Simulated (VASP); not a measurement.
VASP inputs for SrZrO3 (strained cubic perovskite)

INCAR

```
NBANDS = 28
LCHARG = .FALSE.
GGA = PE
ENCUT = 520
LREAL = .FALSE.
ISIF = 2
ISMEAR = -1
SIGMA = 0.02
LASPH = .TRUE.
LWAVE = .FALSE.
NSW = 0
PREC = Accurate
NELM = 120
EDIFF = 1E-7
IBRION = -1
```

KPOINTS

```
KPOINTS created by Atomic Simulation Environment
0
Gamma
6 6 6
0 0 0
```

KPOINTS_OPT

```
special points
4
Reciprocal
0.0000000000 0.0000000000 0.0000000000 1
0.0000000000 0.5000000000 0.0000000000 1
0.5000000000 0.5000000000 0.0000000000 1
0.5000000000 0.5000000000 0.5000000000 1
```

POSCAR

```
Sr Zr O
 1.0000000000000000
     4.3135742986999999    0.0000000000000000    0.0000000000000000
     0.0000000000000000    4.3135742986999999    0.0000000000000000
     0.0000000000000000    0.0000000000000000    4.0803361820999999
 Sr  Zr  O
   1   1   3
Cartesian
  0.0000000000000000  0.0000000000000000  0.0000000000000000
  2.1567871493499999  2.1567871493499999  2.0401680910500004
  2.1567871493499999  2.1567871493499999  0.0000000000000000
  2.1567871493499999  0.0000000000000000  2.0401680910500004
  0.0000000000000000  2.1567871493499999  2.0401680910500004
```

VASP ran with the recommended PBE PAW datasets (40 valence electrons in the cell).

Estimate the main results of this run.

gap between bands v and c 3.06 eV; least direct gap 3.35 eV; pressure -5.2 GPa.

Band v is the last that the valence electrons fill when counted band by band, and c is the next. Levels in eV from the top of v:

| point | v−1 | v | c | c+1 |
| --- | --- | --- | --- | --- |
| Γ | -0.40 | -0.29 | 3.06 | 3.28 |
| X | -0.55 | -0.44 | 3.61 | 5.24 |
| M | -0.74 | -0.15 | 5.32 | 5.32 |
| R | 0.00 | 0.00 | 5.74 | 5.92 |

Run time: the PBE single point behind this (5 atoms in its input) needed 58 s of wall time on one MPI rank of Intel Xeon Platinum 8488C. The command was `mpirun -np 1 vasp_std`. The host was shared, so the time is rough.
